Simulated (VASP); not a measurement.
These are PBEsol GGA, VASP's PBE PAW potentials (set 64) (plane waves; VASP) values and carry that method's errors.

Input for VASP

### POSCAR
```
MnO2
1
    4.3731691832     0.0000000000     0.0000000000
    0.0000000000     4.3731691832     0.0000000000
    0.0000000000     0.0000000000     2.8337283232
Mn O
2 4
Direct
  0.0000000000   1.0000000000   0.0000000000
  0.5000000000   0.5000000000   0.5000000000
  0.3034927808   0.3034927808   0.0000000000
  0.8034927808   0.1965072192   0.5000000000
  0.1965072192   0.8034927808   0.5000000000
  0.6965072192   0.6965072192   0.0000000000
```

### INCAR
```
SYSTEM=MnO2
PREC=Accurate; ENCUT=520; LREAL=.False.
LASPH=.True.; ICHARG=11
EDIFF=1E-7; NELM=100; ALGO=Normal
LMAXMIX=4
ISMEAR=0; SIGMA=0.05
GGA=PS
MAGMOM=2.4 -2.4 -0.0 2*0.0 -0.0
ISPIN=2
LWAVE=.False.; LCHARG=.False.; LORBIT=11
```

File KPOINTS:
```
k-points along high-symmetry lines
8
Line-mode
Reciprocal
  0.000000   0.000000   0.000000 ! GAMMA
  0.500000   0.500000   0.000000 ! Y

  0.500000   0.500000   0.000000 ! Y
  0.500000   0.500000   0.000000 ! C_0

  0.500000  -0.500000   0.000000 ! SIGMA_0
  0.000000   0.000000   0.000000 ! GAMMA

  0.000000   0.000000   0.000000 ! GAMMA
  0.000000   0.000000   0.500000 ! Z

  0.000000   0.000000   0.500000 ! Z
  0.500000  -0.500000   0.500000 ! A_0

  0.500000   0.500000   0.500000 ! E_0
  0.500000   0.500000   0.500000 ! T

  0.500000   0.500000   0.500000 ! T
  0.500000   0.500000   0.000000 ! Y

  0.000000   0.000000   0.000000 ! GAMMA
  0.500000   0.000000   0.000000 ! S

  0.500000   0.000000   0.000000 ! S
  0.500000   0.000000   0.500000 ! R

  0.500000   0.000000   0.500000 ! R
  0.000000   0.000000   0.500000 ! Z

  0.000000   0.000000   0.500000 ! Z
  0.500000   0.500000   0.500000 ! T
```

POTCAR, in this order: Mn_pv O (PBE.64 set). Program: vasp_std. Read from the step before: CHGCAR.

The run wrote:

File OSZICAR:
```
       N       E                     dE             d eps       ncg     rms          rms(c)
DAV:   1     0.583616935934E+03    0.58362E+03   -0.29740E+04 10712   0.208E+03
DAV:   2     0.567056851185E+01   -0.57795E+03   -0.55233E+03 11728   0.571E+02
DAV:   3    -0.477494154887E+02   -0.53420E+02   -0.50798E+02 13042   0.169E+02
DAV:   4    -0.500428706857E+02   -0.22935E+01   -0.19152E+01 12162   0.304E+01
DAV:   5    -0.501030278813E+02   -0.60157E-01   -0.57495E-01 11636   0.465E+00
DAV:   6    -0.501049756844E+02   -0.19478E-02   -0.19478E-02 11460   0.722E-01
DAV:   7    -0.501050391689E+02   -0.63485E-04   -0.63484E-04 12920   0.128E-01
DAV:   8    -0.501050415057E+02   -0.23368E-05   -0.23374E-05 11542   0.218E-02
DAV:   9    -0.501050415561E+02   -0.50390E-07   -0.50083E-07  9442   0.436E-03
   1 F= -.50105042E+02 E0= -.50103947E+02  d E =-.218831E-02  mag=     0.0000
```

### OUTCAR
```



 magnetization (x)

# of ion       s       p       d       tot
------------------------------------------
    1        0.016   0.020   2.283   2.320
    2       -0.016  -0.020  -2.283  -2.320
    3       -0.001   0.013   0.000   0.012
    4        0.001  -0.013   0.000  -0.012
    5        0.001  -0.013   0.000  -0.012
    6       -0.001   0.013   0.000   0.012
--------------------------------------------------
tot          0.000   0.000   0.000   0.000
```
(Selected blocks of OUTCAR.)

OUTCAR:
```
 val. band max:        5.5300470337   @ k =   0.5000   0.5000   0.1429

 cond. band min:       5.5325644899   @ k =   0.0000   0.0000   0.1429



 spin component 1

 k-point     1 :       0.0000    0.0000    0.0000
  band No.  band energies     occupation
      1     -44.8134      1.00000
      2     -44.7196      1.00000
      3     -44.6546      1.00000
      4     -42.0829      1.00000
      5     -42.0613      1.00000
      6     -42.0300      1.00000
      7     -14.5304      1.00000
      8     -12.5496      1.00000
      9     -12.2073      1.00000
     10     -12.1026      1.00000
     11      -2.4774      1.00000
     12      -1.6120      1.00000
     13      -1.0520      1.00000
     14      -0.2896      1.00000
     15       0.2029      1.00000
     16       1.3836      1.00000
     17       1.4581      1.00000
     18       2.0361      1.00000
     19       3.3017      1.00000
     20       3.4075      1.00000
     21       3.8929      1.00000
     22       4.0273      1.00000
     23       4.3698      1.00000
     24       4.4242      1.00000
     25       5.1109      1.00000
     26       5.2613      1.00000
     27       5.8312      0.00000
     28       6.7574      0.00000
     29       7.5423      0.00000
     30       8.8191      0.00000

 k-point     2 :       0.0714    0.0714    0.0000
  band No.  band energies     occupation
      1     -44.8134      1.00000
      2     -44.7196      1.00000
      3     -44.6546      1.00000
      4     -42.0829      1.00000
      5     -42.0613      1.00000
      6     -42.0300      1.00000
      7     -14.4894      1.00000
      8     -12.5890      1.00000
      9     -12.2191      1.00000
     10     -12.1187      1.00000
     11      -2.4162      1.00000
     12      -1.5452      1.00000
     13      -0.9832      1.00000
     14      -0.2928      1.00000
     15       0.2304      1.00000
     16       1.2323      1.00000
     17       1.4799      1.00000
...
```

The density is held fixed in this step, so its total energy and stress have no physical meaning.

The compound is MnO2 in the rutile structure, run with collinear antiferromagnetic order. It was relaxed first. At this level it comes out as a metal: the lines "val. band max" and "cond. band min" don't show a real gap.
